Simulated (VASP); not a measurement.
These are HSE06 screened hybrid, VASP's PBE PAW potentials (set 64) (plane waves; VASP 6.6.1) values and carry that method's errors.

VASP ran on this input.

**INCAR**
```
SYSTEM  =  Al36N35O
PREC  =  Normal; ENCUT  =  400; LREAL  =  Auto
LASPH  =  .TRUE.; ISYM  =  0; NELECT  =  288.0
EDIFF  =  1E-5; NELM  =  50; NELMIN  =  4
ALGO  =  Normal
ISMEAR  =  0; SIGMA  =  0.05
GGA  =  PE; LHFCALC  =  .TRUE.; AEXX  =  0.25
HFSCREEN  =  0.2; PRECFOCK  =  Fast
ISIF  =  0
LWAVE  =  .FALSE.; LCHARG  =  .FALSE.
```

### POSCAR
```
Al36N35O
1
    9.3857700000     0.0000000000     0.0000000000
   -4.6928850000     8.1283140000     0.0000000000
    0.0000000000     0.0000000000    10.0339200000
Al N O
36 35 1
Direct
  0.2210069522   0.1102166578   0.2487528989
  0.1099218400   0.2215786343   0.5002604940
  0.2213620968   0.1109350365   0.7499616835
  0.1109197119   0.2219745623   0.9992197319
  0.2208841707   0.4433211662   0.2487933650
  0.1109105849   0.5556204996   0.4996658988
  0.2213935329   0.4439374630   0.7500176489
  0.1111409235   0.5557467039   0.9993501935
  0.2219952413   0.7773880204   0.2491031361
  0.1108998548   0.8886193145   0.4995983935
  0.2219196463   0.7778239489   0.7496499415
  0.1110477717   0.8885042862   0.9993400937
  0.5562851971   0.1105646775   0.2487331691
  0.4404207247   0.2146017610   0.5013853851
  0.5560017106   0.1112548306   0.7499107040
  0.4438370849   0.2211757549   0.9996852256
  0.5553207121   0.4442117974   0.2403781009
  0.4403602751   0.5594421521   0.5015432403
  0.5552715762   0.4446258194   0.7524545852
  0.4437705226   0.5561195508   0.9998151903
  0.5560845913   0.7788168781   0.2488568745
  0.4440525381   0.8888859797   0.4995954838
  0.5557990019   0.7786287430   0.7501249034
  0.4440001155   0.8888161330   0.9993154756
  0.8889130098   0.1108125002   0.2487808391
  0.7781656224   0.2215866904   0.5002651589
  0.8888029625   0.1111935581   0.7500586640
  0.7779049721   0.2220554325   0.9992820724
  0.8891546830   0.4434372129   0.2488082493
  0.7850749349   0.5591545934   0.5014691830
  0.8888017737   0.4440197423   0.7500744116
  0.7786287819   0.5559723611   0.9997872887
  0.8890901245   0.7786421652   0.2488447444
  0.7780430724   0.8897830851   0.5004235565
  0.8885562723   0.7784243092   0.7500245134
  0.7777317627   0.8889579522   0.9993195092
  0.2228677530   0.1124153779   0.4404675823
  0.1111355431   0.2218184822   0.1906103467
  0.2225324030   0.1110216877   0.9409529457
  0.1110184531   0.2222630347   0.6909135348
  0.2228314796   0.4437242137   0.4405190766
  0.1108998313   0.5551526157   0.1909902928
  0.2224665157   0.4446119446   0.9409973382
  0.1108037969   0.5554227311   0.6904748157
  0.2220071730   0.7776558739   0.4406559000
  0.1108763054   0.8884502995   0.1909740379
  0.2220529815   0.7776622437   0.9407434517
  0.1105991577   0.8888769970   0.6904032683
  0.5560518180   0.1126429005   0.4404580777
  0.4445855460   0.2223767338   0.1927030989
  0.5553266811   0.1113821409   0.9409393277
  0.4451562077   0.2242183190   0.6895361472
  0.4444353558   0.5551955359   0.1927974758
  0.5553608821   0.4444602720   0.9430938117
  0.4451169120   0.5549128104   0.6896886907
  0.5559849395   0.7769454964   0.4405916286
  0.4442538971   0.8887799158   0.1909937108
  0.5551346914   0.7774448098   0.9410990827
  0.4443218599   0.8891873344   0.6904221361
  0.8887105520   0.1109283533   0.4404665352
  0.7778269001   0.2220059236   0.1906463402
  0.8888724782   0.1110176247   0.9408996621
  0.7777371717   0.2223837256   0.6909055206
  0.8871474096   0.4436470111   0.4404977793
  0.7772135715   0.5550611019   0.1927842643
  0.8886342740   0.4446577019   0.9410453364
  0.7756786600   0.5546689593   0.6896584655
  0.8871101684   0.7766971349   0.4405544414
  0.7775959697   0.8886373560   0.1906782756
  0.8885574047   0.7772432139   0.9410281615
  0.7774563948   0.8889900849   0.6910361632
  0.5552535119   0.4443480643   0.4397902683
```

KPOINTS:
```
Automatic
0
Gamma
  1 1 1
0 0 0
```

POTCAR, in this order: Al N O (PBE.64 set). Program: vasp_gam. Read from the step before: WAVECAR.

What VASP printed:

### OUTCAR
```
 ion  position               nearest neighbor table
   1  0.221  0.110  0.249-  38 1.89  46 1.89  50 1.90  37 1.92  12 3.08   4 3.09  16 3.09  10 3.10
                            14 3.10   2 3.10  33 3.11  25 3.12   5 3.13   9 3.13  17 3.14  13 3.15
   2  0.110  0.222  0.500-  60 1.90  37 1.90  41 1.90  40 1.91  27 3.08   3 3.09   7 3.09  25 3.10
                             5 3.10   1 3.10  26 3.11  34 3.11  10 3.13   6 3.13  14 3.14  18 3.14
   3  0.221  0.111  0.750-  40 1.90  48 1.90  39 1.92  52 1.92  14 3.07   4 3.08  12 3.09   2 3.09
                            16 3.09  10 3.09  35 3.12  27 3.12   7 3.13  11 3.13  19 3.13  15 3.14
   4  0.111  0.222  0.999-  62 1.90  39 1.90  43 1.90  38 1.92   3 3.08   7 3.08   5 3.08  27 3.08
                             1 3.09  25 3.09  28 3.13  36 3.13  16 3.13  20 3.13  12 3.13   8 3.13
   5  0.221  0.443  0.249-  38 1.89  42 1.89  53 1.90  41 1.92   4 3.08  20 3.09   8 3.09   6 3.10
                             2 3.10  18 3.10  29 3.11  25 3.12   1 3.13   9 3.13  17 3.14  21 3.15
   6  0.111  0.556  0.500-  45 1.90  64 1.91  41 1.91  44 1.91  18 3.07  30 3.07  11 3.09   9 3.09
                             7 3.09  31 3.09  29 3.10   5 3.10  10 3.13  22 3.13  26 3.13   2 3.13
   7  0.221  0.444  0.750-  40 1.90  44 1.90  43 1.92  55 1.92  18 3.06   4 3.08   8 3.08   2 3.09
                            20 3.09   6 3.09  31 3.12  27 3.12   3 3.13  19 3.13  11 3.13  23 3.14
   8  0.111  0.556  0.999-  47 1.90  43 1.90  66 1.90  42 1.92   7 3.08  29 3.09  31 3.09   9 3.09
                             5 3.09  11 3.09  20 3.12  32 3.12  12 3.12  24 3.13  28 3.13   4 3.13
   9  0.222  0.777  0.249-  46 1.90  42 1.90  57 1.90  45 1.92   8 3.09  24 3.09  12 3.09   6 3.09
                            22 3.09  10 3.10   1 3.13  21 3.13  29 3.13   5 3.13  33 3.13  13 3.13
  10  0.111  0.889  0.500-  45 1.90  68 1.91  37 1.91  48 1.91  30 3.08  14 3.08  11 3.09   3 3.09
                             1 3.10  35 3.10  33 3.10   9 3.10   6 3.13  22 3.13  34 3.13   2 3.13
  11  0.222  0.778  0.750-  44 1.90  48 1.90  59 1.90  47 1.92  12 3.09  24 3.09   8 3.09  10 3.09
                             6 3.09  22 3.09   3 3.13  31 3.13  23 3.13   7 3.13  35 3.13  15 3.13
  12  0.111  0.889  0.999-  47 1.90  70 1.90  39 1.90  46 1.92   1 3.08  11 3.09  33 3.09  35 3.09
                             3 3.09   9 3.09  32 3.12  16 3.12  24 3.12   8 3.12   4 3.13  36 3.13
  13  0.556  0.111  0.249-  61 1.89  57 1.89  50 1.90  49 1.92  28 3.08  24 3.08  16 3.09  22 3.10
                            26 3.10  14 3.10  21 3.11  25 3.12  29 3.12   9 3.13  17 3.14   1 3.15
  14  0.440  0.215  0.501-  37 1.87  49 1.87  52 1.89  72 1.97  15 3.06   3 3.07  22 3.07  10 3.08
                             1 3.10  13 3.10   2 3.14  19 3.14  26 3.14  17 3.22  30 3.23  18 3.24
  15  0.556  0.111  0.750-  63 1.90  59 1.90  51 1.92  52 1.92  14 3.06  28 3.08  24 3.09  26 3.09
                            16 3.09  22 3.09  23 3.12  31 3.12  27 3.12  19 3.13  11 3.13   3 3.14
  16  0.444  0.221  1.000-  51 1.89  39 1.89  54 1.90  50 1.94  17 3.02  19 3.07   1 3.09  13 3.09
                            15 3.09   3 3.09  24 3.12  12 3.12   4 3.13  28 3.13  32 3.14  20 3.14
  17  0.555  0.444  0.240-  50 1.87  53 1.87  65 1.87  72 2.00  16 3.02  32 3.02  20 3.02   5 3.14
                            33 3.14  13 3.14   1 3.14  29 3.14  21 3.14  14 3.22  30 3.22  18 3.22
  18  0.440  0.559  0.502-  56 1.87  41 1.87  55 1.89  72 1.97   7 3.06  23 3.07   6 3.07  22 3.07
                            21 3.10   5 3.10  19 3.13  34 3.14   2 3.14  17 3.22  30 3.24  14 3.24
  19  0.555  0.445  0.752-  67 1.90  55 1.90  52 1.90  54 1.91  20 3.07  16 3.07  32 3.07   7 3.13
                            35 3.13  15 3.13  23 3.13   3 3.13  31 3.13  18 3.13  30 3.14  14 3.14
  20  0.444  0.556  1.000-  58 1.89  43 1.89  54 1.90  53 1.94  17 3.02  19 3.07  21 3.09   5 3.09
...
```

OSZICAR:
```
       N       E                     dE             d eps       ncg     rms          rms(c)
DAV:   1    -0.633342724112E+03   -0.63334E+03   -0.17716E+01   432   0.844E+00    0.485E+01
DAV:   2    -0.633468032268E+03   -0.12531E+00   -0.42228E-01   424   0.152E+00    0.342E+01
DAV:   3    -0.633450105434E+03    0.17927E-01   -0.13967E-02   416   0.276E-01    0.214E+01
DAV:   4    -0.633442620408E+03    0.74850E-02   -0.32524E-03   408   0.124E-01    0.127E+01
DAV:   5    -0.633440217193E+03    0.24032E-02   -0.81091E-04   416   0.652E-02    0.745E+00
DAV:   6    -0.633439413905E+03    0.80329E-03   -0.26568E-04   416   0.424E-02    0.430E+00
DAV:   7    -0.633439152234E+03    0.26167E-03   -0.77774E-05   416   0.234E-02    0.248E+00
DAV:   8    -0.633439069754E+03    0.82480E-04   -0.23149E-05   264   0.141E-02    0.145E+00
DAV:   9    -0.633439045209E+03    0.24546E-04   -0.14811E-05   232   0.114E-02    0.833E-01
DAV:  10    -0.633439040488E+03    0.47207E-05   -0.55321E-06   216   0.653E-03
   1 F= -.63343904E+03 E0= -.63343904E+03  d E =-.751463E-18
```

File OUTCAR:
```
------------------------ aborting loop because EDIFF is reached ----------------------------------------
  volume of cell :      765.49
      direct lattice vectors                 reciprocal lattice vectors
     9.385770000  0.000000000  0.000000000     0.106544269  0.061513372  0.000000000
    -4.692885000  8.128314000  0.000000000     0.000000000  0.123026743  0.000000000
     0.000000000  0.000000000 10.033920000     0.000000000  0.000000000  0.099661947
  FREE ENERGIE OF THE ION-ELECTRON SYSTEM (eV)
  ---------------------------------------------------
  free  energy   TOTEN  =      -633.4390404879 eV

  energy  without entropy=     -633.4390404879  energy(sigma->0) =     -633.43904049

  exchange ACFDT corr.  =         0.00000000  see jH, gK, PRB 81, 115126
```
(Selected blocks of OUTCAR.)

The cell is charged, with a uniform compensating background. The supercell is sampled at Γ alone, which is coarse: total energies, pressure and levels can be off, energies of defects by several tenths of an eV.

The cell is a supercell of wurtzite AlN, the stable phase, with a defect: one O in place of an N (O_N2), charge +1. The cell's shape comes from a PBE relaxation. The run is not spin-polarised, so no state with unpaired spins was tried.
